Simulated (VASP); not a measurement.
AgF in VASP 6.6.1, single-point calculation

INCAR

```
LWAVE = .FALSE.
LREAL = .FALSE.
ISMEAR = 1
ISIF = 2
SIGMA = 0.05
NBANDS = 16
EDIFF = 1E-7
LMAXMIX = 6
PREC = High
GGA = CA
LASPH = .TRUE.
NELM = 55
ENCUT = 520
IBRION = -1
LCHARG = .FALSE.
NSW = 0
```

KPOINTS

```
KPOINTS created by Atomic Simulation Environment
0
Gamma
8 8 8
0 0 0
```

POSCAR

```
Ag F
 1.0000000000000000
     0.0000000000000000    2.6741814788030553    2.6741814788030553
     2.6741814788030553    0.0000000000000000    2.6741814788030553
     2.6741814788030553    2.6741814788030553    0.0000000000000000
 Ag  F
   1   1
Cartesian
  0.0000000000000000 -0.0000000000000000  0.0000000000000000
  1.3370907394015277  1.3370907394015277  1.3370907394015277
```

The recommended LDA PAW datasets give the neutral cell 18 valence electrons.

Command

```
mpirun -np 1 vasp_std
```

How does this run end, and what does it give?

It converged. Results: gap between bands v and c on the k mesh 0.00 eV; least direct gap on the k mesh 0.00 eV; pressure -4.4 GPa. Band v is the last that the valence electrons fill when counted band by band, and c is the next.

OSZICAR

```
N       E                     dE             d eps       ncg     rms          rms(c)
DAV:   1     0.100056920315E+03    0.10006E+03   -0.92879E+03   936   0.104E+03
DAV:   2    -0.531284430229E+01   -0.10537E+03   -0.97238E+02  1056   0.248E+02
DAV:   3    -0.819815816552E+01   -0.28853E+01   -0.28803E+01  1144   0.429E+01
DAV:   4    -0.821003883709E+01   -0.11881E-01   -0.11880E-01  1136   0.291E+00
DAV:   5    -0.821013101500E+01   -0.92178E-04   -0.92178E-04  1168   0.261E-01    0.638E+00
DAV:   6    -0.747311685975E+01    0.73701E+00   -0.20936E+00  1088   0.167E+01    0.430E+00
DAV:   7    -0.742391512544E+01    0.49202E-01   -0.17735E-01   944   0.528E+00    0.268E+00
DAV:   8    -0.740652862722E+01    0.17386E-01   -0.83368E-02  1072   0.257E+00    0.726E-01
DAV:   9    -0.740421597150E+01    0.23127E-02   -0.58716E-03  1072   0.666E-01    0.745E-02
DAV:  10    -0.740427278578E+01   -0.56814E-04   -0.13973E-04  1080   0.110E-01    0.731E-02
DAV:  11    -0.740425981012E+01    0.12976E-04   -0.17590E-05  1128   0.369E-02    0.133E-02
DAV:  12    -0.740425864132E+01    0.11688E-05   -0.32330E-06  1152   0.185E-02    0.177E-03
DAV:  13    -0.740425861195E+01    0.29370E-07   -0.15463E-07   824   0.709E-03
   1 F= -.74042586E+01 E0= -.74043114E+01  d E =0.158294E-03
```

Standard output (part)

```
POSCAR found type information on POSCAR AgF
 POSCAR found :  2 types and       2 ions
 LDA part: xc-table for (Slater(with rela. corr.)+CA(PZ))
 , standard interpolation
 POSCAR, INCAR and KPOINTS ok, starting setup
 WAVECAR not read
 entering main loop
```

On sound settings LDA gives a gap of 0.00 eV on its mesh and a pressure of -4.4 GPa for the intended cell.

Run time: the VASP run behind this (2 atoms in its input) needed 6.3 s on one MPI rank of Intel Xeon 6975P-C. The host was shared with other jobs.
